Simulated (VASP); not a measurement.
# TiGe2 (P6_3/mmc) in VASP: a series of runs

TiGe2 is run at these levels: PBE; tasks: single point, relaxation of cell and atoms.

Everything below comes from runs of VASP 6.6.1. Logs are shortened: lines on timing, memory, paths and dates and some standing lists are left out, and cuts for length are marked.

**1. The cell of the first run**

The structure is hexagonal, space group P6_3/mmc (No. 194). The conventional cell has a = 3.082 Å, b = 3.082 Å, c = 12.869 Å, α = 90.00°, β = 90.00°, γ = 120.00°. Ti (site symmetry -6m2) has 6 Ge at 2.76 Å and 6 Ti at 3.08 Å within 3.6 Å. Within 3.6 Å of Ge (site symmetry 3m) lie 3 Ti at 2.76 Å and 9 Ge at 2.83 to 3.08 Å.

The cell was built from a structure type or drawn by symmetry, and may not be a known phase.

**2. Single point, PBE**

INCAR reads:

```
ALGO     = Normal         # electronic algorithm
EDIFF    = 1E-7           # SCF threshold, eV
ENCUT    = 520            # plane-wave cutoff, eV
GGA      = PE             # functional
ISIF     = 2              # what is computed and relaxed
ISMEAR   = 0              # smearing method
LASPH    = True           # aspherical terms in the spheres
LCHARG   = False          # write CHGCAR
LREAL    = False          # projectors in reciprocal space
LWAVE    = False          # write WAVECAR
NBANDS   = 49             # bands
NELM     = 100            # most SCF steps
PREC     = Accurate       # precision mode
SIGMA    = 0.1            # smearing width, eV
```

KPOINTS reads:

```
k-points
0
Gamma
  6 6 2
```

POSCAR reads:

```
TiGe2
1.0
    3.0820807385      0.0000000000      0.0000000000
   -1.5410403692      2.6691602160      0.0000000000
    0.0000000000      0.0000000000     12.8690966865
Ti Ge
2 4
Direct
    0.3333333333      0.6666666667      0.2500000000
    0.6666666667      0.3333333333      0.7500000000
    0.3333333333      0.6666666667      0.5856126427
    0.6666666667      0.3333333333      0.0856126427
    0.3333333333      0.6666666667      0.9143873573
    0.6666666667      0.3333333333      0.4143873573
```

Potentials or basis: VASP PAW PBE potentials, release 64 (Ti_sv, Ge_d).

The run is started by

```console
cat potpaw_PBE.64/Ti_sv/POTCAR potpaw_PBE.64/Ge_d/POTCAR > POTCAR
mpirun -np 1 vasp_std > vasp.out
```

OUTCAR:

```text
EDIFF = 1E-7
   ENCUT = 520
   GGA = PE
   ISIF = 2
   ISMEAR = 0
   LASPH = True
   LREAL = False
   NELM = 100
   PREC = Accurate

 ion  position               nearest neighbor table
   1  0.333  0.667  0.250-   4 2.76   6 2.76   4 2.76   6 2.76   4 2.76   6 2.76
   2  0.667  0.333  0.750-   3 2.76   5 2.76   3 2.76   5 2.76   3 2.76   5 2.76
   3  0.333  0.667  0.586-   2 2.76   2 2.76   2 2.76   6 2.83   6 2.83   6 2.83
   4  0.667  0.333  0.086-   1 2.76   1 2.76   1 2.76   5 2.83   5 2.83   5 2.83
   5  0.333  0.667  0.914-   2 2.76   2 2.76   2 2.76   4 2.83   4 2.83   4 2.83
   6  0.667  0.333  0.414-   1 2.76   1 2.76   1 2.76   3 2.83   3 2.83   3 2.83

  LATTYP: Found a hexagonal cell.
 ALAT       =     3.0820807385
 C/A-ratio  =     4.1754573544

  Lattice vectors:

 A1 = (   3.0820807385,   0.0000000000,   0.0000000000)
 A2 = (  -1.5410403692,   2.6691602160,   0.0000000000)
 A3 = (   0.0000000000,   0.0000000000,  12.8690966865)

Analysis of symmetry for initial positions (statically):
=====================================================================
 Subroutine PRICEL returns:
 Original cell was already a primitive cell.

 Routine SETGRP: Setting up the symmetry group for a
 hexagonal supercell.

 Subroutine GETGRP returns: Found 24 space group operations
 (whereof 12 operations were pure point group operations)
 out of a pool of 24 trial point group operations.

The static configuration has the point symmetry D_3d.
 The point group associated with its full space group is D_6h.

Analysis of symmetry for dynamics (positions and initial velocities):
=====================================================================
 Subroutine PRICEL returns:
 Original cell was already a primitive cell.

 Routine SETGRP: Setting up the symmetry group for a
 hexagonal supercell.

 Subroutine GETGRP returns: Found 24 space group operations
 (whereof 12 operations were pure point group operations)
 out of a pool of 24 trial point group operations.

The dynamic configuration has the point symmetry D_3d.
 The point group associated with its full space group is D_6h.

 Subroutine INISYM returns: Found 24 space group operations
 (whereof 12 operations are pure point group operations),
 and found     1 'primitive' translations

----------------------------------------------------------------------------------------

[... 91 lines left out ...]
   EDIFFG = 0.1E-05   stopping-criterion for IOM
   NSW    =      0    number of steps for IOM
   IBRION =     -1    ionic relax: 0-MD 1-quasi-New 2-CG
   NFREE  =      0    steps in history (QN), initial steepest desc. (CG)
   ISIF   =      2    stress and relaxation
   ISYM   =      2    0-nonsym 1-usesym 2-fastsym
   POTIM  = 0.5000    time-step for ionic-motion
   TEBEG  =    0.0;   TEEND  =   0.0 temperature during run
   PSTRESS=    0.0 pullay stress
   NELECT =      80.0000    total number of electrons
   NUPDOWN=      -1.0000    fix difference up-down
   EMIN   =  10.00;   EMAX   =-10.00  energy-range for DOS
   EFERMI =   0.00;   METHOD = LEGACY
   ISMEAR =     0;   SIGMA  =   0.10  broadening in eV -4-tet -1-fermi 0-gaus
   EFERMI_NEDOS =   21; number of points for ismear=-14 and -15
   IALGO  =     38    algorithm
   IMIX   =      4    mixing-type and parameters
     AMIX     =   0.40;   BMIX     =  1.00
     AMIX_MAG =   1.60;   BMIX_MAG =  1.00
  volume/ion in A,a.u.               =      17.64       119.07
  Fermi-wavevector in a.u.,A,eV,Ry     =   1.491131  2.817830 30.252185  2.223473
  Thomas-Fermi vector in A             =   2.603825
   LORBIT       =      0    0 simple, 1 ext, 2 COOP (PROOUT), +10 PAW based schemes
   GGA     = PE    functional components
   LHFCALC =     F    Hartree Fock is set to
   AEXX    =    0.0000 exact exchange contribution
   IVDW    =     0    specifies the selected vdW correction
   LEPSILON=     F    determine dielectric tensor
   LRPA    =     F    only Hartree local field effects (RPA)
 non-spin polarized calculation
 Gauss-broadening in eV      SIGMA  =   0.10
  energy-cutoff  :      520.00
  volume of cell :      105.87
 maximum number of plane-waves:      2884
 NGX is ok and might be reduce to    24
   NGX = 11   NGY = 11   NGZ = 47

 number of electron      79.9999966 magnetization

 Free energy of the ion-electron system (eV)
  ---------------------------------------------------
  ext. energy  EPLUGINS =         0.00000000
  ---------------------------------------------------
  free energy    TOTEN  =       -33.26508490 eV

  energy without entropy =      -33.22307159  energy(sigma->0) =      -33.24407824

 E-fermi :   7.6919     XC(G=0): -11.5475

 val. band max:        7.6711699787   @ k =   0.3333  -0.0000   0.0000
 cond. band min:       7.7064432975   @ k =   0.1667  -0.0000   0.5000
 fundamental gap:      0.0352733188
 Fermi energy:         7.6918625297

 k-point     1 :       0.0000    0.0000    0.0000
  band No.  band energies     occupation
      1     -49.1860      2.00000
      2     -49.1860      2.00000
      3     -25.4634      2.00000
      4     -25.4633      2.00000
      5     -25.3027      2.00000
      6     -25.3027      2.00000
[... 717 lines left out ...]
     48      10.0085      0.00000
     49      10.5686      0.00000

------------------------ aborting loop because EDIFF is reached ----------------------------------------

  FORCE on cell =-STRESS in cart. coord.  units (eV):
  Direction    XX          YY          ZZ          XY          YZ          ZX
  --------------------------------------------------------------------------------------
  -------------------------------------------------------------------------------------
  Total       -0.1120858     -0.1120858     -0.2258885     -0.0000000      0.0000000     -0.0000000
  in kB       -1.6962685     -1.6962685     -3.4185187     -0.0000000      0.0000000     -0.0000000
  external PRESSURE =      -2.2703519 kB  Pullay stress =       0.0000000 kB

 VOLUME and BASIS-vectors are now :
 -----------------------------------------------------------------------------
  energy-cutoff  :      520.00
  volume of cell :      105.87
      direct lattice vectors                 reciprocal lattice vectors
     3.082080739  0.000000000  0.000000000     0.324456134  0.187324836  0.000000000
    -1.541040369  2.669160216  0.000000000     0.000000000  0.374649672  0.000000000
     0.000000000  0.000000000 12.869096687     0.000000000  0.000000000  0.077705532

 POSITION                                       TOTAL-FORCE (eV/Angst)
 -----------------------------------------------------------------------------------
     -0.00000      1.77944      3.21727         0.000000     -0.000000      0.000000
      1.54104      0.88972      9.65182        -0.000000      0.000000      0.000000
     -0.00000      1.77944      7.53631        -0.000000     -0.000000      0.007498
      1.54104      0.88972      1.10176         0.000000     -0.000000      0.007498
     -0.00000      1.77944     11.76734        -0.000000      0.000000     -0.007498
      1.54104      0.88972      5.33279         0.000000      0.000000     -0.007498
 -----------------------------------------------------------------------------------
    total drift:                               -0.000000      0.000000      0.000000

  FREE ENERGIE OF THE ION-ELECTRON SYSTEM (eV)
  ---------------------------------------------------
  free  energy   TOTEN  =       -33.2650848964 eV

  energy  without entropy=      -33.2230715878  energy(sigma->0) =      -33.24407824
```

OSZICAR:

```text
N       E                     dE             d eps       ncg     rms          rms(c)
DAV:   1     0.924399381088E+03    0.92440E+03   -0.37977E+04  1709   0.417E+03
DAV:   2     0.146547016448E+03   -0.77785E+03   -0.75415E+03  1372   0.960E+02
DAV:   3    -0.134042727100E+02   -0.15995E+03   -0.15513E+03  1564   0.258E+02
DAV:   4    -0.345485126386E+02   -0.21144E+02   -0.20488E+02  2043   0.819E+01
DAV:   5    -0.361087732764E+02   -0.15603E+01   -0.15523E+01  1808   0.202E+01    0.132E+01
DAV:   6    -0.357802923861E+02    0.32848E+00   -0.29467E+01  2116   0.246E+01    0.999E+00
DAV:   7    -0.335350691135E+02    0.22452E+01   -0.14455E+01  1681   0.178E+01    0.430E+00
DAV:   8    -0.332560172160E+02    0.27905E+00   -0.16016E+00  1565   0.606E+00    0.132E+00
DAV:   9    -0.332713672753E+02   -0.15350E-01   -0.29429E-01  1791   0.211E+00    0.101E+00
DAV:  10    -0.332650306849E+02    0.63366E-02   -0.55112E-02  1654   0.148E+00    0.197E-01
DAV:  11    -0.332653626178E+02   -0.33193E-03   -0.42189E-03  1796   0.362E-01    0.115E-01
DAV:  12    -0.332650971585E+02    0.26546E-03   -0.84612E-04  1792   0.173E-01    0.288E-02
DAV:  13    -0.332650857535E+02    0.11405E-04   -0.91537E-05  1718   0.674E-02    0.133E-02
DAV:  14    -0.332650841932E+02    0.15603E-05   -0.17947E-05  1782   0.312E-02    0.499E-03
DAV:  15    -0.332650847488E+02   -0.55554E-06   -0.24734E-06  1592   0.972E-03    0.102E-03
DAV:  16    -0.332650848672E+02   -0.11841E-06   -0.18524E-07  1151   0.400E-03    0.563E-04
DAV:  17    -0.332650848964E+02   -0.29200E-07   -0.28421E-08   940   0.137E-03
   1 F= -.33265085E+02 E0= -.33244078E+02  d E =-.420133E-01
```

Wall time 35 s (1 thread of Intel Xeon 6975P-C (Granite Rapids), shared host); peak memory 0.24 GiB.

What came out:

| Quantity | Value |
| --- | --- |
| Free energy | -33.2651 eV |
| Pressure | -0.2 GPa |
| Largest force | 0.007 eV/Å |
| Band gap on the k mesh | zero (bands 40 and 41 overlap by 1.58 eV) |

Forces in eV/Å, atoms in the order of the input:
```
Ti   0.000  0.000  0.000
Ti   0.000  0.000  0.000
Ge   0.000  0.000  0.007
Ge   0.000  0.000  0.007
Ge   0.000  0.000 -0.007
Ge   0.000  0.000 -0.007
```

Stress tensor (GPa, compression positive):
```
-0.17  0.00  0.00
 0.00 -0.17  0.00
 0.00  0.00 -0.34
```

Caveat: the k points lie up to 0.39 Å⁻¹ apart, too coarse for converged energies and pressures of a metal.

**3. Relaxation of cell and atoms, PBE**

This run uses another cell than the first one, of 14.37 Å³/atom.

INCAR reads:

```
SYSTEM = TiGe2
PREC = Accurate ; ENCUT = 600
EDIFF = 1E-7 ; ISMEAR = 0
SIGMA = 0.1 ; LREAL = .False.
LASPH = .True. ; NELM = 100
ALGO = Normal ; ISIF = 3
LWAVE = .False. ; LCHARG = .False.
GGA = PE ; IBRION = 2
NSW = 90 ; EDIFFG = -0.04
```

KPOINTS reads:

```
regular mesh
0
Gamma
  6 6 2
  0 0 0
```

POSCAR reads:

```
TiGe2
1.0
    2.9469015200      0.0000000000      0.0000000000
   -1.4734507600      2.5520915800      0.0000000000
    0.0000000000      0.0000000000     11.4622385200
Ti Ge
2 4
Direct
    0.3333333300      0.6666666700      0.2500000000
    0.6666666700      0.3333333300      0.7500000000
    0.3333333300      0.6666666700      0.6275000000
    0.6666666700      0.3333333300      0.1275000000
    0.3333333300      0.6666666700      0.8725000000
    0.6666666700      0.3333333300      0.3725000000
```

Potentials or basis: VASP PAW PBE potentials, release 64 (Ti_sv, Ge_d).

The run is started by

```console
cat potpaw_PBE.64/Ti_sv/POTCAR potpaw_PBE.64/Ge_d/POTCAR > POTCAR
mpirun -np 1 vasp_std > vasp.out
```

It took 12 min on 1 thread of Intel Xeon 6975P-C (Granite Rapids), shared host; peak memory 0.26 GiB.

It converged, with:

| Quantity | Value |
| --- | --- |
| Free energy | -33.2598 eV |
| Relaxed volume | 17.55 Å³/atom |
| Relaxed cell | a = 3.080 Å, b = 3.080 Å, c = 12.820 Å, α = 90.00°, β = 90.00°, γ = 120.00° |
| Space group after relaxing (to 0.1 Å) | P6_3/mmc (No. 194) |
| Energy gained by relaxing | 1646.8 meV/atom |
| Ionic steps | 27 |
| Pressure after relaxing | 0.3 GPa |
| Largest force after relaxing | 0.015 eV/Å |
| Band gap on the k mesh | zero (bands 40 and 41 overlap by 1.58 eV) |

Forces in eV/Å, atoms in the order of the input:
```
Ti   0.000  0.000  0.000
Ti   0.000  0.000  0.000
Ge   0.000  0.000 -0.015
Ge   0.000  0.000 -0.015
Ge   0.000  0.000  0.015
Ge   0.000  0.000  0.015
```

Stress tensor (GPa, compression positive):
```
0.23 0.00 0.00
0.00 0.23 0.00
0.00 0.00 0.33
```

Step by step:
```tsv
step	energy change (eV)	largest force (eV/Å)	pressure (GPa)	volume (Å³)
1	0.0000	8.1462	73.31	86.20
2	-3.0459	0.6992	-13.91	196.86
3	-8.7347	0.3817	-6.07	128.41
4	-8.8159	0.5660	-4.22	125.04
5	-8.8434	0.8026	-1.83	121.38
6	-8.8434	0.7482	-2.38	122.17
7	-9.1166	0.8099	-2.24	118.82
8	-9.5775	0.6722	-1.07	111.80
9	-9.2849	0.6244	9.39	97.55
10	-9.7443	0.4641	0.51	107.47
11	-9.7374	0.1242	2.99	103.61
12	-9.7681	0.3183	1.50	105.68
13	-9.7675	0.2887	1.73	105.35
14	-9.7731	0.1321	-1.63	108.61
15	-9.7877	0.0534	-0.18	107.08
16	-9.8001	0.0679	-0.31	106.99
17	-9.8094	0.1000	-0.31	106.84
18	-9.8382	0.1882	-0.07	106.45
19	-9.8330	0.2963	0.83	105.29
20	-9.8528	0.2679	0.20	106.04
21	-9.8537	0.2928	0.33	105.88
22	-9.8626	0.2422	0.02	106.08
23	-9.8663	0.0961	-0.52	106.47
24	-9.8675	0.1554	-0.34	106.34
25	-9.8748	0.1096	-0.15	105.99
26	-9.8807	0.0266	0.22	105.38
27	-9.8808	0.0148	0.26	105.30
```

Final structure:
```
Ti Ge
1.0
     3.07967    0.00000    0.00000
    -1.53984    2.66707    0.00000
     0.00000    0.00000   12.81983
Ti Ge
2 4
Direct
  0.33333 0.66667 0.25000
  0.66667 0.33333 0.75000
  0.33333 0.66667 0.58567
  0.66667 0.33333 0.08567
  0.33333 0.66667 0.91433
  0.66667 0.33333 0.41433
```

Levels at points of the mesh, in eV from the Fermi level:
```tsv
k point	band 38	band 39	band 40	band 41	band 42	band 43
(0.00, 0.00, 0.00)	0.65	0.66	0.66	1.72	1.72	1.76
(0.50, 0.00, 0.00)	-1.03	-0.40	0.11	0.18	0.20	0.47
(0.00, 0.00, 0.50)	0.65	0.65	0.65	1.74	1.74	1.74
(0.50, 0.00, 0.50)	-1.67	-0.33	-0.33	0.42	0.42	0.62
```

Caveat: the k points lie up to 0.39 Å⁻¹ apart in the final cell, too coarse for converged energies and pressures of a metal; the volume moved by over 15 % at a fixed basis, so the end points are rough.

The gap in the log of VASP goes by the Fermi energy; the results here count the filled bands.